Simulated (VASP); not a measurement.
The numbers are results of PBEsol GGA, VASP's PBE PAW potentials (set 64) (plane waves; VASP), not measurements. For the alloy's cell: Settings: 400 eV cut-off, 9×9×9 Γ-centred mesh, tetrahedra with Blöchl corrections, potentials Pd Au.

```
end member  E (eV/atom)  V (Å³/atom)  gap (eV)
----------  -----------  -----------  --------
Au (fcc)        -3.9238        16.99      0.00
Pd (fcc)        -5.9608        14.51      0.00
```

An ordered cell with a fraction 0.25 of the second end member relaxes to

```
Au3Pd
1.0
    4.02635     0.00000     0.00000
    0.00000     4.02635     0.00000
    0.00000     0.00000     4.02635
Pd Au
1 3
Direct
  0.00000   0.00000   0.00000
  0.50000   0.50000   0.00000
  0.50000   0.00000   0.50000
  0.00000   0.50000   0.50000
```

Unless said otherwise, spin-orbit coupling is left out, though it shifts the bands of the heavy elements here.

Question: Work out from the cell above how far its volume deviates from the linear mean, and estimate the mixing energy and the gap.

Answer: Its energy is -4.5100 eV/atom, so the mixing energy is -77 meV/atom. The volume of 16.32 Å³/atom lies -0.3 % from the linear mean. The cell is without a gap at this level.
